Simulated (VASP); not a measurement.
# PtSe2 in VASP: single point with PBE

Aim: the single point of PtSe2 with PBE.

All numbers are computed with VASP 6.6.1; they aren't measurements. Logs are shortened: lines on timing, memory, paths and dates and some standing lists are left out, and cuts for length are marked.

### 1 The cell of the first run

The cell holds a slab with vacuum, 6 atoms: a = 3.722 Å, b = 3.722 Å, c = 39.000 Å, α = 90.00°, β = 90.00°, γ = 120.00°.

### 2 Single point, PBE

Input file INCAR:

```
SYSTEM = PtSe2
PREC = Accurate ; ENCUT = 520
EDIFF = 1E-6 ; ISMEAR = 0
SIGMA = 0.01 ; LREAL = .FALSE.
LASPH = .TRUE. ; NELM = 80
ALGO = Normal ; ISIF = 2
LWAVE = .FALSE. ; LCHARG = .FALSE.
LDIPOL = .TRUE. ; IDIPOL = 3
DIPOL = 0.5 0.5 0.500 ; GGA = PE
NBANDS = 31
```

Input file KPOINTS:

```
regular mesh
0
G
  6 6 1
  0 0 0
```

Input file POSCAR:

```
PtSe2
1.0
    3.7215305215      0.0000000000      0.0000000000
   -1.8607652608      3.2229399726      0.0000000000
    0.0000000000      0.0000000000     39.0000000000
Pt Se
2 4
Direct
    0.0000000000      0.0000000000      0.4328472593
    0.3333333333      0.6666666667      0.5671668297
    0.3333333333      0.6666666667      0.4662618763
    0.6666666667      0.3333333333      0.3989629108
    0.0000000000      0.0000000000      0.6010370892
    0.6666666667      0.3333333333      0.5335458039
```

Potentials or basis: VASP PAW PBE potentials, release 64 (Pt, Se).

Started as:

```bash
> cat potpaw_PBE.64/Pt/POTCAR potpaw_PBE.64/Se/POTCAR > POTCAR
> mpirun -np 1 vasp_std > vasp.out
```

OUTCAR:

```text
SYSTEM = PtSe2
   PREC = Accurate
   ENCUT = 520
   EDIFF = 1E-6
   ISMEAR = 0
   LREAL = .FALSE.
   LASPH = .TRUE.
   NELM = 80
   ISIF = 2
   GGA = PE

 ion  position               nearest neighbor table
   1  0.000  0.000  0.433-   3 2.51   3 2.51   3 2.51   4 2.52   4 2.52   4 2.52
   2  0.333  0.667  0.567-   6 2.52   6 2.52   6 2.52   5 2.52   5 2.52   5 2.52
   3  0.333  0.667  0.466-   1 2.51   1 2.51   1 2.51
   4  0.667  0.333  0.399-   1 2.52   1 2.52   1 2.52
   5  0.000  0.000  0.601-   2 2.52   2 2.52   2 2.52
   6  0.667  0.333  0.534-   2 2.52   2 2.52   2 2.52

  LATTYP: Found a hexagonal cell.
 ALAT       =     3.7215305215
 C/A-ratio  =    10.4795593573

  Lattice vectors:

 A1 = (   3.7215305215,   0.0000000000,   0.0000000000)
 A2 = (  -1.8607652608,   3.2229399726,   0.0000000000)
 A3 = (   0.0000000000,   0.0000000000,  39.0000000000)

Analysis of symmetry for initial positions (statically):
=====================================================================
 Subroutine PRICEL returns:
 Original cell was already a primitive cell.

 Routine SETGRP: Setting up the symmetry group for a
 hexagonal supercell.

 Subroutine GETGRP returns: Found  6 space group operations
 (whereof  6 operations were pure point group operations)
 out of a pool of 24 trial point group operations.

The static configuration has the point symmetry C_3v.

Analysis of symmetry for dynamics (positions and initial velocities):
=====================================================================
 Subroutine PRICEL returns:
 Original cell was already a primitive cell.

 Routine SETGRP: Setting up the symmetry group for a
 hexagonal supercell.

 Subroutine GETGRP returns: Found  6 space group operations
 (whereof  6 operations were pure point group operations)
 out of a pool of 24 trial point group operations.

The dynamic configuration has the point symmetry C_3v.

 Subroutine INISYM returns: Found  6 space group operations
 (whereof  6 operations are pure point group operations),
 and found     1 'primitive' translations

----------------------------------------------------------------------------------------

                                     Primitive cell

  volume of cell :     467.7765

  direct lattice vectors                    reciprocal lattice vectors
     3.721530522  0.000000000  0.000000000     0.268706650  0.155137857  0.000000000
    -1.860765261  3.222939973  0.000000000     0.000000000  0.310275714  0.000000000
     0.000000000  0.000000000 39.000000000     0.000000000  0.000000000  0.025641026

  length of vectors
     3.721530522  3.721530522 39.000000000     0.310275714  0.310275714  0.025641026

  position of ions in fractional coordinates (direct lattice)
     0.000000000  0.000000000  0.432847259
     0.333333333  0.666666667  0.567166830
     0.333333333  0.666666667  0.466261876
     0.666666667  0.333333333  0.398962911
     0.000000000  0.000000000  0.601037089
     0.666666667  0.333333333  0.533545804

  ion indices of the primitive-cell ions
   primitive index   ion index
                 1           1
                 2           2
                 3           3
                 4           4
                 5           5
                 6           6

----------------------------------------------------------------------------------------

 KPOINTS: regular mesh

Automatic generation of k-mesh.
 Grid dimensions read from file:
 generate k-points for:    6    6    1

 Generating k-lattice:

  Cartesian coordinates                     Fractional coordinates (reciprocal lattice)
     0.044784442  0.025856309  0.000000000     0.166666667  0.000000000  0.000000000
     0.000000000  0.051712619  0.000000000     0.000000000  0.166666667  0.000000000
     0.000000000  0.000000000  0.025641026     0.000000000  0.000000000  1.000000000

  Length of vectors
     0.051712619  0.051712619  0.025641026

  Shift w.r.t. Gamma in fractional coordinates (k-lattice)
     0.000000000  0.000000000  0.000000000

 Subroutine IBZKPT returns following result:
 ===========================================

 Found      7 irreducible k-points:

 Following reciprocal coordinates:
            Coordinates               Weight
  0.000000  0.000000  0.000000      1.000000
  0.166667 -0.000000  0.000000      6.000000
  0.333333 -0.000000  0.000000      6.000000
  0.500000 -0.000000  0.000000      3.000000
  0.166667  0.166667  0.000000      6.000000
  0.333333  0.166667  0.000000     12.000000
  0.333333  0.333333  0.000000      2.000000
   k-points           NKPTS =      7   k-points in BZ     NKDIM =      7   number of bands    NBANDS=     31
   number of dos      NEDOS =    301   number of ions     NIONS =      6
   total plane-waves  NPLWV = 230496
   dimension x,y,z NGX =    28 NGY =   28 NGZ =  294
   dimension x,y,z NGXF=    56 NGYF=   56 NGZF=  588
   ions per type =               2   4
   NGX,Y,Z   is equivalent  to a cutoff of  12.51, 12.51, 12.53 a.u.
   NGXF,Y,Z  is equivalent  to a cutoff of  25.02, 25.02, 25.06 a.u.
 SYSTEM =  PtSe2
   PREC   = accura    normal or accurate (medium, high low for compatibility)
   ISTART =      0    job   : 0-new  1-cont  2-samecut
   ICHARG =      2    charge: 1-file 2-atom 10-const
   ISPIN  =      1    spin polarized calculation?
   LNONCOLLINEAR =      F non collinear calculations
   LSORBIT =      F    spin-orbit coupling
   LASPH  =      T    aspherical Exc in radial PAW
   ENCUT  =  520.0 eV  38.22 Ry    6.18 a.u.   6.92  6.92 72.51*2*pi/ulx,y,z
   NELM   =     80;   NELMIN=  2; NELMDL= -5     # of ELM steps
   EDIFF  = 0.1E-05   stopping-criterion for ELM
   LREAL  =      F    real-space projection
   EDIFFG = 0.1E-04   stopping-criterion for IOM
   NSW    =      0    number of steps for IOM
   IBRION =     -1    ionic relax: 0-MD 1-quasi-New 2-CG
   NFREE  =      0    steps in history (QN), initial steepest desc. (CG)
   ISIF   =      2    stress and relaxation
   ISYM   =      2    0-nonsym 1-usesym 2-fastsym
   POTIM  = 0.5000    time-step for ionic-motion
   TEBEG  =    0.0;   TEEND  =   0.0 temperature during run
   PSTRESS=    0.0 pullay stress
   NELECT =      44.0000    total number of electrons
   NUPDOWN=      -1.0000    fix difference up-down
   EMIN   =  10.00;   EMAX   =-10.00  energy-range for DOS
   EFERMI =   0.00;   METHOD = LEGACY
   ISMEAR =     0;   SIGMA  =   0.01  broadening in eV -4-tet -1-fermi 0-gaus
   EFERMI_NEDOS =   21; number of points for ismear=-14 and -15
   IALGO  =     38    algorithm
   IMIX   =      4    mixing-type and parameters
     AMIX     =   0.40;   BMIX     =  1.00
     AMIX_MAG =   1.60;   BMIX_MAG =  1.00
  volume/ion in A,a.u.               =      77.96       526.12
  Fermi-wavevector in a.u.,A,eV,Ry     =   0.744526  1.406949  7.541958  0.554318
  Thomas-Fermi vector in A             =   1.839898
   LORBIT       =      0    0 simple, 1 ext, 2 COOP (PROOUT), +10 PAW based schemes
   GGA     = PE    functional components
   LHFCALC =     F    Hartree Fock is set to
   AEXX    =    0.0000 exact exchange contribution
   IVDW    =     0    specifies the selected vdW correction
   LEPSILON=     F    determine dielectric tensor
   LRPA    =     F    only Hartree local field effects (RPA)
 non-spin polarized calculation
 Gauss-broadening in eV      SIGMA  =   0.01
  energy-cutoff  :      520.00
  volume of cell :      467.78
 maximum number of plane-waves:     12626
 NGX is ok and might be reduce to    28
   NGX = 13   NGY = 13   NGZ =145

 dipolmoment           0.000000      0.000000      0.006084 electrons x Angstroem

 number of electron      43.9999998 magnetization

 dipolmoment           0.000000      0.000000     -0.006302 electrons x Angstroem

 Free energy of the ion-electron system (eV)
  ---------------------------------------------------
  ext. energy  EPLUGINS =         0.00000000
  ---------------------------------------------------
  free energy    TOTEN  =       -28.51341484 eV

  energy without entropy =      -28.51341484  energy(sigma->0) =      -28.51341484

 E-fermi :  -2.2225     XC(G=0):  -3.1566

 val. band max:       -2.2674820402   @ k =   0.1667  -0.0000   0.0000
 cond. band min:      -1.4168857055   @ k =   0.3333   0.3333   0.0000
 fundamental gap:      0.8505963347
 Fermi energy:        -2.2224889448

 k-point     1 :       0.0000    0.0000    0.0000
  band No.  band energies     occupation
      1     -17.0438      2.00000
      2     -16.7466      2.00000
      3     -15.3111      2.00000
      4     -14.8628      2.00000
      5      -8.3924      2.00000
      6      -7.9439      2.00000
[... 23 lines left out ...]
     30       2.8181      0.00000
     31       2.8840      0.00000

 k-point     2 :       0.1667   -0.0000    0.0000
  band No.  band energies     occupation
      1     -16.7553      2.00000
      2     -16.4624      2.00000
      3     -15.2887      2.00000
      4     -14.9154      2.00000
      5      -8.2760      2.00000
      6      -7.9237      2.00000
[... 23 lines left out ...]
     30       3.3010      0.00000
     31       3.4855      0.00000

 k-point     3 :       0.3333   -0.0000    0.0000
  band No.  band energies     occupation
      1     -16.0519      2.00000
      2     -15.7906      2.00000
      3     -15.2480      2.00000
      4     -15.0451      2.00000
      5      -8.3676      2.00000
      6      -8.2225      2.00000
[... 23 lines left out ...]
     30       3.9090      0.00000
     31       4.2223      0.00000

 k-point     4 :       0.5000   -0.0000    0.0000
  band No.  band energies     occupation
      1     -15.5643      2.00000
      2     -15.3658      2.00000
      3     -15.2487      2.00000
      4     -15.1495      2.00000
      5      -9.0513      2.00000
      6      -8.9028      2.00000
[... 23 lines left out ...]
     30       3.5310      0.00000
     31       4.8533      0.00000

 k-point     5 :       0.1667    0.1667    0.0000
  band No.  band energies     occupation
      1     -16.2530      2.00000
      2     -15.9777      2.00000
      3     -15.2563      2.00000
      4     -15.0055      2.00000
      5      -8.1566      2.00000
      6      -7.8048      2.00000
[... 23 lines left out ...]
     30       3.6654      0.00000
     31       4.1115      0.00000

 k-point     6 :       0.3333    0.1667    0.0000
  band No.  band energies     occupation
      1     -15.6044      2.00000
      2     -15.3961      2.00000
      3     -15.2231      2.00000
      4     -15.1222      2.00000
      5      -8.6040      2.00000
      6      -8.4604      2.00000
[... 23 lines left out ...]
     30       4.6131      0.00000
     31       5.1140      0.00000

 k-point     7 :       0.3333    0.3333    0.0000
  band No.  band energies     occupation
      1     -15.3429      2.00000
      2     -15.2735      2.00000
      3     -15.1898      2.00000
      4     -15.0987      2.00000
      5      -8.2229      2.00000
      6      -8.1620      2.00000
[... 23 lines left out ...]
     30       5.4347      0.00000
     31       5.4611      0.00000

------------------------ aborting loop because EDIFF is reached ----------------------------------------

 vacuum level on the upper side and lower side of the slab       (xc-potential included)        -0.156        -0.062

  FORCE on cell =-STRESS in cart. coord.  units (eV):
  Direction    XX          YY          ZZ          XY          YZ          ZX
  --------------------------------------------------------------------------------------
  -------------------------------------------------------------------------------------
  Total        2.2608593      2.2608593      1.4630704     -0.0000000      0.0000000      0.0000000
  in kB        7.7436497      7.7436497      5.0111498     -0.0000000      0.0000000      0.0000000
  external PRESSURE =       6.8328164 kB  Pullay stress =       0.0000000 kB

 VOLUME and BASIS-vectors are now :
 -----------------------------------------------------------------------------
  energy-cutoff  :      520.00
  volume of cell :      467.78
      direct lattice vectors                 reciprocal lattice vectors
     3.721530522  0.000000000  0.000000000     0.268706650  0.155137857  0.000000000
    -1.860765261  3.222939973  0.000000000     0.000000000  0.310275714  0.000000000
     0.000000000  0.000000000 39.000000000     0.000000000  0.000000000  0.025641026

 POSITION                                       TOTAL-FORCE (eV/Angst)
 -----------------------------------------------------------------------------------
      0.00000      0.00000     16.88104        -0.000000      0.000000     -0.101818
     -0.00000      2.14863     22.11951        -0.000000     -0.000000      0.097858
     -0.00000      2.14863     18.18421         0.000000      0.000000     -0.046461
      1.86077      1.07431     15.55955        -0.000000      0.000000     -0.106406
      0.00000      0.00000     23.44045         0.000000      0.000000      0.106684
      1.86077      1.07431     20.80829         0.000000     -0.000000      0.050144
 -----------------------------------------------------------------------------------
    total drift:                                0.000000     -0.000000      0.000010

  FREE ENERGIE OF THE ION-ELECTRON SYSTEM (eV)
  ---------------------------------------------------
  free  energy   TOTEN  =       -28.5134148382 eV

  energy  without entropy=      -28.5134148382  energy(sigma->0) =      -28.51341484

 vacuum level on the upper side and lower side of the slab         2.771         2.868
```

It took 4.5 min on 1 thread of AMD EPYC 7R13 (Zen 3), shared host; peak memory 0.51 GiB.

What came out:

```yaml
Free_energy: -28.5134 eV
Largest_force: 0.107 eV/Å
Band_gap_on_the_k_mesh: 0.85 eV (least direct gap 1.11 eV)
```

Forces on the atoms (eV/Å):
```
Pt   0.000  0.000 -0.102
Pt   0.000  0.000  0.098
Se   0.000  0.000 -0.046
Se   0.000  0.000 -0.106
Se   0.000  0.000  0.107
Se   0.000  0.000  0.050
```

Caveat: spin-orbit coupling is left out, which moves the levels of the heavy elements.
